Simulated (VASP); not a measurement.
Input of a VASP 6.6.1 run:

Contents of INCAR:

```
ALGO = Normal
EDIFF = 1E-6
EDIFFG = -0.02
ENCUT = 600
GGA = PS
IBRION = 2
ISIF = 3
ISMEAR = 1
LASPH = True
LCHARG = False
LREAL = False
LWAVE = False
NELM = 100
NSW = 80
PREC = Accurate
SIGMA = 0.1
```

The input KPOINTS:

```
k-points
0
Gamma
  5 5 5
```

POSCAR

```
CdAg
1.0
    4.2550000000      0.0000000000      0.0000000000
    0.0000000000      4.2550000000      0.0000000000
    0.0000000000      0.0000000000      4.2550000000
Cd Ag
2 2
Direct
    0.0000000000      0.0000000000      0.0000000000
    0.0000000000      0.5000000000      0.5000000000
    0.5000000000      0.0000000000      0.5000000000
    0.5000000000      0.5000000000      0.0000000000
```

Potentials or basis: VASP PAW PBE potentials, release 64 (Cd, Ag).

Command:

```bash
$ cat potpaw_PBE.64/Cd/POTCAR potpaw_PBE.64/Ag/POTCAR > POTCAR
$ mpirun -np 1 vasp_std > vasp.out
```

(1) What does it give for the band gap on the k mesh?

(2) Estimate the space group after relaxing (to 0.05 Å).

Results:

(1) zero (band 23 reaches 8.50 eV, above the bottom of band 24 at 4.39 eV).

(2) P4/mmm (No. 123).

Time and hardware: the PBEsol cell relaxation behind this (4 atoms in its input) needed 2.8 min of wall time on one MPI rank of Intel Xeon 6975P-C. The host was shared with other jobs.
